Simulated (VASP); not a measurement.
Here is the system:

```yaml
crystal:
  lattice:
    - [0.00000, 2.88176, 2.88176]
    - [2.88176, 0.00000, 2.88176]
    - [2.88176, 2.88176, 0.00000]
  atoms:
    - { symbol: Eu, position: [0.00000, 0.00000, 0.00000] }
    - { symbol: S, position: [0.50000, 0.50000, 0.50000] }
```

Level of theory: SCAN meta-GGA, VASP's PBE PAW potentials (set 64) (plane waves; VASP 6.6.1). Settings: 520 eV cut-off, 8×8×8 Γ-centred mesh, Gaussian smearing of 0.050 eV, potentials Eu_2 S.

The 4f electrons are frozen in the core of the lanthanide potential, so 4f levels, which can set the real gap, and their magnetism are missing.

Give the stress tensor in GPa (positive for a compressed cell).

```
2.17  0.00  0.00
0.00  2.17  0.00
0.00  0.00  2.17
```
The pressure is its mean diagonal, 2.17 GPa.

The compound is EuS in the rock salt structure. This cell is one point of a volume scan, at 0.97 of the reference volume.
